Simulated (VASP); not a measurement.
All values below come from PBE GGA, VASP's PBE PAW potentials (set 64) (plane waves; VASP).

VASP ran on this input.

File POSCAR:
```
Hf32O63
1
   10.1253775828     0.0000000000     0.0000000000
    0.0000000000    10.1253775828    -0.0000000000
   -0.0000000000    -0.0000000000    10.1253775828
Hf O
32 63
Direct
  0.4993471889   0.9986009385   0.9975703189
  0.7509388242   0.2508330510   0.9992857653
  0.7509070159   0.9986567049   0.2506135765
  0.9978047365   0.9995879283   0.9992332422
  0.2511064969   0.2513873447   0.9999117124
  0.4992728588   0.5000557826   0.9990083532
  0.7491032732   0.7491024720   0.0002512688
  0.2500815292   0.0002263348   0.2507321655
  0.5048547426   0.2433128093   0.2420359208
  0.7495118662   0.5002834706   0.2497519946
  0.5007457599   0.9987784658   0.5003997848
  0.7502143031   0.2500043696   0.5013758303
  0.7491855958   0.9982681667   0.7501662099
  0.9960167757   0.4991323868   0.9990840501
  0.2510598739   0.7513027611   0.9992413931
  0.9992428970   0.2498916501   0.2506996951
  0.2422764238   0.5049788156   0.2427059154
  0.4999195094   0.7490914479   0.2496489438
  0.9973045145   0.9975909636   0.4997095925
  0.2422035019   0.2420338139   0.5072295136
  0.5089073739   0.5078766652   0.5068059096
  0.7525476549   0.7517169242   0.5015326137
  0.2502757113   0.9986214801   0.7518528430
  0.5018034412   0.2489602474   0.7473598318
  0.7517799247   0.5011996576   0.7503896048
  0.9984763439   0.7509857337   0.2513832429
  0.9983212695   0.4990026728   0.5003985641
  0.2495189188   0.7496370708   0.5016240537
  0.9980742156   0.2490302386   0.7507133211
  0.2497974015   0.5009775131   0.7467499610
  0.5007541534   0.7509681274   0.7511904041
  0.9984522641   0.7488778392   0.7502520201
  0.6278301070   0.1195379189   0.1162738807
  0.8688415804   0.3728371070   0.3674914920
  0.8767033328   0.3767382227   0.1194630864
  0.1266111088   0.6298021192   0.3635067971
  0.8769671969   0.1235600693   0.3805255112
  0.1295252058   0.3680741219   0.6346700712
  0.1279005915   0.1291494092   0.1262532793
  0.3774532400   0.3768050823   0.1323934807
  0.6309828121   0.6288100452   0.3721891485
  0.6155654693   0.6175266686   0.1253774113
  0.8712512417   0.8731224392   0.3692321223
  0.8782444741   0.8758120020   0.1194170238
  0.1286759119   0.1251064424   0.3724008355
  0.3790327033   0.1374083478   0.3812183893
  0.6318669828   0.3772218399   0.6328358306
  0.6056261024   0.3756264641   0.3802314682
  0.8760347031   0.6260199532   0.6310400910
  0.8775838227   0.6241536863   0.3802147957
  0.1312039639   0.8672186391   0.6322440979
  0.6155905508   0.1294139287   0.6140364785
  0.8708151136   0.3737248164   0.8692777517
  0.8780477065   0.3765079701   0.6207121193
  0.1305921065   0.6271771626   0.8633411092
  0.8773422235   0.1226167335   0.8804461387
  0.1251242494   0.3767640879   0.1302268677
  0.1173929598   0.6296579105   0.1159204470
  0.3702765314   0.8716458421   0.3678287079
  0.3787148396   0.8749676803   0.1195530936
  0.6326347234   0.1250927389   0.3637193848
  0.1367203909   0.3766694164   0.3806565029
  0.3752956105   0.6293378414   0.6332648292
  0.3773998957   0.6078798821   0.3795587954
  0.6273389770   0.8781523546   0.6306426889
  0.6223198806   0.8756686953   0.3794839918
  0.8652574481   0.1292952722   0.6316719010
  0.1181152726   0.1193665797   0.6263313992
  0.3705907848   0.3725935314   0.8647850961
  0.3787192379   0.3765341666   0.6019650072
  0.6280737600   0.6262644893   0.8735663197
  0.6273274522   0.6289959435   0.6251774346
  0.8707857086   0.8724307411   0.8688460821
  0.8778759042   0.8768024091   0.6232067017
  0.1303102692   0.1283095504   0.8730897407
  0.3779100217   0.1233098228   0.8799691888
  0.6311050996   0.3684956941   0.1298677344
  0.6223022934   0.3771367726   0.8796535452
  0.8659652220   0.6267834194   0.1335753561
  0.8779364436   0.6260873907   0.8805709921
  0.1302346376   0.8765287341   0.1333243062
  0.1217878432   0.8753254253   0.3809069366
  0.3666328492   0.1260527126   0.6343055221
  0.1279232413   0.6169626558   0.6142201482
  0.3716336607   0.8729621280   0.8692597915
  0.3774119816   0.8761678957   0.6206300131
  0.6280523011   0.1293994514   0.8632046529
  0.1216761805   0.3772483641   0.8796105133
  0.3657743962   0.6313409975   0.1294263165
  0.3776995044   0.6241072113   0.8797886190
  0.6293114156   0.8680569112   0.1333986075
  0.6246435605   0.8768118806   0.8802358650
  0.8747633910   0.1277652629   0.1332018754
  0.1213665649   0.8762960805   0.8808331965
  0.3745788840   0.1256780191   0.1301508011
```

File KPOINTS:
```
Automatic mesh
0
Gamma
1 1 1
0 0 0
```

### INCAR
```
SYSTEM = Hf32O63
PREC = Normal
ENCUT = 400
EDIFF = 1E-5
NELM = 100
ALGO = Fast
LREAL = Auto
LASPH = .TRUE.
ISMEAR = 0
SIGMA = 0.05
GGA = PE
LMAXMIX = 6
LWAVE = .FALSE.
LCHARG = .FALSE.
NELMIN = 4
ISYM = 0
NELECT = 505.0
ISPIN = 2
NUPDOWN = 3
MAGMOM = 95*0.0316
LORBIT = 10
IBRION = 2
ISIF = 2
NSW = 120
EDIFFG = -0.03
```

POTCAR, in this order: Hf O (PBE.64 set). Program: vasp_gam.

The cell is charged, with a uniform compensating background. NUPDOWN = 3 holds it in an excited high-spin state, with empty spin-down levels below filled spin-up ones, so the energy isn't that of the defect's ground state. The supercell is sampled at Γ alone, which is coarse: total energies, pressure and levels can be off, energies of defects by several tenths of an eV.

### Question
Estimate the energy per atom (σ→0).

### Answer

- energy per atom (σ→0): -10.150 eV/atom

OSZICAR:
```
...
RMM:   4    -0.964273056029E+03    0.39167E-06   -0.10441E-05   730   0.519E-03
  75 F= -.96427306E+03 E0= -.96427304E+03  d E =-.352273E-03  mag=     3.0000
       N       E                     dE             d eps       ncg     rms          rms(c)
DAV:   1    -0.964273151632E+03   -0.95212E-04   -0.10218E-01  1248   0.673E-01    0.829E-02
RMM:   2    -0.964273336403E+03   -0.18477E-03   -0.21270E-03  1232   0.901E-02    0.342E-02
RMM:   3    -0.964273344313E+03   -0.79101E-05   -0.27529E-04  1347   0.255E-02    0.206E-02
RMM:   4    -0.964273341865E+03    0.24485E-05   -0.43328E-05   912   0.104E-02
  76 F= -.96427334E+03 E0= -.96427332E+03  d E =-.285836E-03  mag=     3.0000
```

The cell is a supercell with a defect, built from HfO2 (fluorite, the high-temperature cubic form, which is unstable at 0 K; the monoclinic form is the stable one): vac_O, charge +1. In the relaxation, with the cubic cell held fixed, many oxygen atoms moved well off their fluorite sites, so the final energy is that of a vacancy in a distorted host, not in ideal fluorite.
